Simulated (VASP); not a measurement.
VASP runs on MgSe (space group P6_3mc) share one base input (LDA (Ceperley-Alder, Perdew-Zunger), plane waves, VASP's LDA PAW potentials (set 64)) and change the settings named in each case.

File POSCAR:
```
MgSe
1
    4.2214700000     0.0000000000     0.0000000000
   -2.1107350000     3.6559000000     0.0000000000
    0.0000000000     0.0000000000     6.8167200000
Mg Se
2 2
Direct
  0.6666670000   0.3333330000   0.4983100000
  0.3333330000   0.6666670000   0.9983100000
  0.6666670000   0.3333330000   0.8766900000
  0.3333330000   0.6666670000   0.3766900000
```

File KPOINTS:
```
K-points
0
gamma
 5 5 3
0 0 0
```

INCAR:
```
SYSTEM = MgSe
PREC = Accurate; ENCUT = 300; LREAL = .FALSE.
LASPH = .TRUE.
EDIFF = 1E-6; NELM = 100; ALGO = Normal
LMAXMIX = 4
ISMEAR = 0; SIGMA = 0.01
ISIF = 2
LWAVE = .FALSE.; LCHARG = .FALSE.
```

POTCAR, in this order: Mg Se (LDA.64 set). Program: vasp_std.

```tsv
change	E(σ→0) (eV/atom)	pressure (GPa)	largest force (eV/Å)
base run	-4.2324	-1.95	0.008
GGA = PS, POTCAR Mg Se (PBE.64 set)	-4.0063	?	?
GGA_COMPAT = .FALSE., LNONCOLLINEAR = .TRUE., LSORBIT = .TRUE., MAGMOM = 0.0 0.0 0.0 0.0 0.0 0.0 0.0 0.0 0.0 0.0 0.0 0.0, program vasp_ncl	-4.2416	?	?
KPOINTS 1×1×1 Γ-centred mesh	-1.9911	9.81	0.057
```

**Question.** Some entries are withheld; supply them.

**Answer.** 
- GGA_COMPAT = .FALSE., LNONCOLLINEAR = .TRUE., LSORBIT = .TRUE., MAGMOM = 0.0 0.0 0.0 0.0 0.0 0.0 0.0 0.0 0.0 0.0 0.0 0.0, program vasp_ncl, pressure (GPa): -1.82
- GGA_COMPAT = .FALSE., LNONCOLLINEAR = .TRUE., LSORBIT = .TRUE., MAGMOM = 0.0 0.0 0.0 0.0 0.0 0.0 0.0 0.0 0.0 0.0 0.0 0.0, program vasp_ncl, largest force (eV/Å): 0.007
- GGA = PS, POTCAR Mg Se (PBE.64 set), pressure (GPa): -0.25
- GGA = PS, POTCAR Mg Se (PBE.64 set), largest force (eV/Å): 0.012

Energies of different potentials or functionals have different zeros.

Left out are runs that ran out of time, are held back, or changed the cell or the kind of run, fixed moments of cells without a moment, rows past the twelfth, gaps on odd meshes, pressures of charged cells and columns that move by less than the noise.

The structure comes from a computed database's MgSe entry (P6_3mc); how it stands against other phases isn't given here. The cell was not relaxed at this level.
